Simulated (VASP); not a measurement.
Given:

```xyz
54
Lattice="0.0000 7.8340 7.8340 7.8340 0.0000 7.8340 7.8340 7.8340 0.0000" Properties=species:S:1:pos:R:3 pbc="T T T"
Mg     0.0000     0.0000     0.0000
Mg     2.6113     2.6113     0.0000
Mg     5.2226     5.2226     0.0000
Mg     2.6113     0.0000     2.6113
Mg     5.2226     2.6113     2.6113
Mg     7.8340     5.2226     2.6113
Mg     5.2226     0.0000     5.2226
Mg     7.8340     2.6113     5.2226
Mg    10.4453     5.2226     5.2226
Mg     0.0000     2.6113     2.6113
Mg     2.6113     5.2226     2.6113
Mg     5.2226     7.8340     2.6113
Mg     2.6113     2.6113     5.2226
Mg     5.2226     5.2226     5.2226
Mg     5.2226     2.6113     7.8340
Mg     7.8340     5.2226     7.8340
Mg    10.4453     7.8340     7.8340
Mg     0.0000     5.2226     5.2226
Mg     2.6113     7.8340     5.2226
Mg     5.2226    10.4453     5.2226
Mg     2.6113     5.2226     7.8340
Mg     5.2226     7.8340     7.8340
Mg     7.8340    10.4453     7.8340
Mg     5.2226     5.2226    10.4453
Mg     7.8340     7.8340    10.4453
Mg    10.4453    10.4453    10.4453
S      2.6113     2.6113     2.6113
S      5.2226     5.2226     2.6113
S      7.8767     7.8164     2.5866
S      5.2226     2.6113     5.2226
S      7.8074     5.2584     5.2197
S     10.4666     7.8657     5.2197
S      7.8340     2.6113     7.8340
S     10.4453     5.2226     7.8340
S     13.0566     7.8340     7.8340
S      2.6113     5.2226     5.2226
S      5.1895     7.7847     5.2477
S      7.8649    10.4715     5.2501
S      5.2226     5.2226     7.8340
S      7.8248     7.8311     7.8120
S      7.8040     7.7967     5.1945
S     10.4453    10.4453     7.8340
S      7.8340     5.2226    10.4453
S     10.4453     7.8340    10.4453
S     13.0566    10.4453    10.4453
S      2.6113     7.8340     7.8340
S      5.2226    10.4453     7.8340
S      7.8340    13.0566     7.8340
S      5.2226     7.8340    10.4453
S      7.8340    10.4453    10.4453
S     10.4453    13.0566    10.4453
S      7.8340     7.8340    13.0566
S     10.4453    10.4453    13.0566
S     13.0566    13.0566    13.0566
```
Cell charge -1.

The numbers are results of PBE GGA, VASP's PBE PAW potentials (set 64) (plane waves; VASP 6.6.1), not measurements. Numerical set-up: PREC = Normal, LREAL = Auto, ISYM = 0, NELECT = 221.0, EDIFF = 1E-5, 400 eV cut-off, 1×1×1 Γ-centred mesh, Gaussian smearing of 0.050 eV, potentials Mg S. The cell's moment is fixed (NUPDOWN = 1).

The cell is charged, with a uniform compensating background. The supercell is sampled at Γ alone, which is coarse: total energies, pressure and levels can be off, energies of defects by several tenths of an eV. The run has a spin-polarised start.

Q: The ions are relaxed. Predict the relaxed structure.

A: 
```xyz
54
Lattice="0.0000 7.8340 7.8340 7.8340 0.0000 7.8340 7.8340 7.8340 0.0000" Properties=species:S:1:pos:R:3 pbc="T T T"
Mg     7.8337    15.6657     7.8340
Mg    10.4401    10.4437    15.6578
Mg    13.0570     5.2470     7.8276
Mg    10.4327     7.8527     2.6788
Mg     5.2276     2.6098     2.6207
Mg     7.8336    13.0895    10.3687
Mg     5.3444     7.8428    13.0563
Mg     7.8346    10.3101    13.0564
Mg    10.5076     5.3070     5.2220
Mg     7.8339    10.4022     2.6511
Mg    10.4451     5.2469    10.4505
Mg     5.2350     7.8533     2.6787
Mg    10.4203    10.3856     5.2221
Mg     5.1600     5.3076     5.2219
Mg     5.2275     2.6101     7.8236
Mg     7.8340     5.2552     7.9093
Mg    10.4326     7.8526     7.7663
Mg     7.8339    12.9221     5.2217
Mg    10.3229     7.8431    13.0563
Mg     5.2476    10.3857     5.2221
Mg     2.6111     5.2469     7.8275
Mg     5.2351     7.8530     7.7661
Mg     7.8341    10.4023     7.7941
Mg     5.2229     5.2472    10.4503
Mg     7.8341     7.8316    10.4434
Mg    10.4404    10.4440    10.4545
S      2.6161     2.6327     2.6055
S      5.2331     5.2393     2.6173
S      7.8338     7.8414     2.4870
S      5.3212     2.6936     5.2220
S      7.8337     5.3898     5.2230
S     10.8092     7.8821     5.2225
S      7.8341     2.6581     7.7919
S     10.4348     5.2387     7.8261
S     13.0871     7.8437     7.8806
S      2.5861     5.1613     5.2214
S      4.8574     7.8825     5.2224
S      7.8339    10.4182     5.2226
S      5.2331     5.2393     7.8266
S      7.8337     7.8405     7.9577
S      7.8335     7.4381     5.2215
S     10.4500    10.4673     7.8389
S      7.8343     5.1913    10.4632
S     10.4146     7.8437    10.3980
S     13.0516    10.4667    10.4391
S      2.5803     7.8433     7.8804
S      5.2181    10.4674     7.8389
S      7.8340    13.0249     7.8141
S      5.2530     7.8436    10.3981
S      7.8342    10.4922    10.4873
S     10.4340    13.0731    10.4517
S      7.8338     7.7606    13.0550
S     10.3472    10.5276    13.0559
S     13.0819    12.9957    13.0548
```
Cell charge -1. The cell ends with 1.00 μB, on the first 30 sites 0.01 0.00 0.00 0.00 0.00 0.00 0.00 0.00 0.00 0.00 0.00 0.00 0.00 0.00 0.00 0.00 0.00 0.00 0.00 0.00 0.00 0.00 0.00 0.00 0.01 0.00 0.00 0.00 0.09 0.00 μB.

Q: How much energy does the relaxation gain?

A: The energy (σ→0) changes by -24.5 meV/atom, in 52 ionic steps.

The cell is a supercell with a defect, built from a database entry that may be metastable or hypothetical: S_Mg, charge -1.
